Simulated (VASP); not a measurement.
OSZICAR of a VASP run on Li2S (antifluorite):

**OSZICAR**
```
       N       E                     dE             d eps       ncg     rms          rms(c)
DAV:   1     0.244800243809E+02    0.24480E+02   -0.53865E+03   320   0.111E+03
DAV:   2    -0.194138850884E+02   -0.43894E+02   -0.42578E+02   404   0.191E+02
DAV:   3    -0.242934087467E+02   -0.48795E+01   -0.48671E+01   534   0.541E+01
DAV:   4    -0.245281457081E+02   -0.23474E+00   -0.23459E+00   500   0.119E+01
DAV:   5    -0.245315542108E+02   -0.34085E-02   -0.34083E-02   478   0.143E+00    0.651E+00
DAV:   6    -0.177745817517E+02    0.67570E+01   -0.21390E+00   324   0.184E+01    0.226E+00
DAV:   7    -0.188341971453E+02   -0.10596E+01   -0.97239E-01   326   0.112E+01    0.348E+00
DAV:   8    -0.187733035175E+02    0.60894E-01   -0.66668E-02   334   0.307E+00    0.274E+00
DAV:   9    -0.186980967567E+02    0.75207E-01   -0.19813E-01   322   0.622E+00    0.215E+00
DAV:  10    -0.185480142569E+02    0.15008E+00   -0.68676E-01   322   0.925E+00    0.569E-01
DAV:  11    -0.185511914209E+02   -0.31772E-02   -0.34804E-02   384   0.293E+00    0.728E-01
DAV:  12    -0.185544091588E+02   -0.32177E-02   -0.64457E-02   324   0.431E+00    0.212E-01
DAV:  13    -0.185527927825E+02    0.16164E-02   -0.43722E-04   546   0.246E-01    0.218E-01
DAV:  14    -0.185648427101E+02   -0.12050E-01   -0.34441E-03   324   0.877E-01    0.153E-01
DAV:  15    -0.186074541133E+02   -0.42611E-01   -0.41741E-02   320   0.301E+00    0.304E-01
DAV:  16    -0.186102641716E+02   -0.28101E-02   -0.31270E-03   454   0.674E-01    0.375E-01
DAV:  17    -0.186110640200E+02   -0.79985E-03   -0.47512E-04   348   0.351E-01    0.418E-01
DAV:  18    -0.186091718463E+02    0.18922E-02   -0.19597E-03   426   0.374E-01    0.291E-01
DAV:  19    -0.186076684165E+02    0.15034E-02   -0.24302E-03   364   0.637E-01    0.266E-01
DAV:  20    -0.186081235920E+02   -0.45518E-03   -0.57858E-04   498   0.250E-01    0.394E-01
DAV:  21    -0.186084381098E+02   -0.31452E-03   -0.27382E-03   332   0.429E-01    0.214E-01
DAV:  22    -0.186083544715E+02    0.83638E-04   -0.43109E-04   390   0.185E-01    0.287E-01
DAV:  23    -0.186084210358E+02   -0.66564E-04   -0.17185E-04   326   0.176E-01    0.249E-01
DAV:  24    -0.186082200515E+02    0.20098E-03   -0.58906E-04   324   0.332E-01    0.150E-01
DAV:  25    -0.186085286410E+02   -0.30859E-03   -0.10191E-04   328   0.152E-01    0.130E-01
DAV:  26    -0.186084499994E+02    0.78642E-04   -0.65238E-05   480   0.781E-02    0.870E-02
DAV:  27    -0.186085171632E+02   -0.67164E-04   -0.37789E-05   406   0.808E-02    0.475E-02
DAV:  28    -0.186085221793E+02   -0.50161E-05   -0.20190E-05   476   0.505E-02    0.211E-02
DAV:  29    -0.186085260459E+02   -0.38666E-05   -0.50081E-06   412   0.332E-02    0.648E-03
DAV:  30    -0.186085259567E+02    0.89200E-07   -0.58716E-07   326   0.116E-02
   1 F= -.18608526E+02 E0= -.18608526E+02  d E =-.186085E+02
       N       E                     dE             d eps       ncg     rms          rms(c)
DAV:   1    -0.186103393473E+02   -0.18133E-02   -0.54010E-02   332   0.182E+00    0.467E-01
DAV:   2    -0.186098206092E+02    0.51874E-03   -0.78989E-03   378   0.863E-01    0.222E-01
DAV:   3    -0.186089145102E+02    0.90610E-03   -0.17102E-03   324   0.416E-01    0.162E-01
DAV:   4    -0.186094579749E+02   -0.54346E-03   -0.38690E-04   324   0.294E-01    0.124E-01
DAV:   5    -0.186074454084E+02    0.20126E-02   -0.12375E-03   320   0.527E-01    0.286E-02
DAV:   6    -0.186094753841E+02   -0.20300E-02   -0.10479E-03   320   0.465E-01    0.728E-03
DAV:   7    -0.186094789594E+02   -0.35752E-05   -0.62571E-05   384   0.921E-02    0.626E-03
DAV:   8    -0.186094806429E+02   -0.16836E-05   -0.25745E-06   440   0.192E-02    0.617E-03
DAV:   9    -0.186094823711E+02   -0.17281E-05   -0.80993E-07   410   0.116E-02    0.830E-03
DAV:  10    -0.186094787346E+02    0.36365E-05   -0.43529E-06   402   0.220E-02    0.271E-03
DAV:  11    -0.186094799827E+02   -0.12482E-05   -0.52859E-07   268   0.100E-02    0.163E-03
DAV:  12    -0.186094816283E+02   -0.16456E-05   -0.10415E-07   172   0.480E-03    0.606E-04
DAV:  13    -0.186094820104E+02   -0.38204E-06   -0.24997E-08   172   0.280E-03
   2 F= -.18609482E+02 E0= -.18609482E+02  d E =-.956054E-03
```

**Question.** Which electronic solver shows in the log?

**Answer.** It is blocked Davidson (ALGO = Normal, or the opening steps of other solvers). The INCAR had ALGO = Normal.

**Question.** Can the final energy be trusted as converged?

**Answer.** The calculation finished and met its thresholds. It stopped with EDIFF = 1E-6, NELM = 100, NSW = 60 and EDIFFG = -0.02 after 2 ionic steps (MS2 meta-GGA, plane waves, VASP's PBE PAW potentials (set 64)).

The compound is Li2S in the antifluorite structure. This run relaxes it. Symmetry was kept, so distortions that lower it aren't found.
